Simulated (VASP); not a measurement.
Cl at a quarter monolayer on a four-layer 2×2 slab of Al (fcc) (111), all atoms relaxed within the symmetry of the starting site, so that Cl at fcc couldn't slide sideways and needn't be at a true minimum. These are PBE GGA, VASP's PBE PAW potentials (set 64) (plane waves; VASP) values and carry that method's errors. Run with PREC = Normal, EDIFF = 1E-5, 400 eV cut-off, 5×5×1 Γ-centred mesh, first-order Methfessel-Paxton smearing of 0.10 eV, potentials Al Cl.

Adsorption energies count from the clean slab and half a Cl2 molecule; negative means bound. No zero-point terms.

Task: Starting from the sites fcc, bridge, which ends lowest, and with what geometry?

Result: The start at bridge.
```json
[
 {"starting site": "fcc", "adsorption energy (eV)": "-1.82", "Al neighbours at the end": "3", "shortest bond to Al (Å)": "2.63", "height above the top layer (Å)": "2.04", "change of the top face's work function (eV)": "+0.50"},
 {"starting site": "bridge", "adsorption energy (eV)": "-1.89", "Al neighbours at the end": "2", "shortest bond to Al (Å)": "2.48", "height above the top layer (Å)": "2.14", "change of the top face's work function (eV)": "+0.65"}
]
```

Runs of the series that failed, ran out of time, didn't relax or are held back are left out.
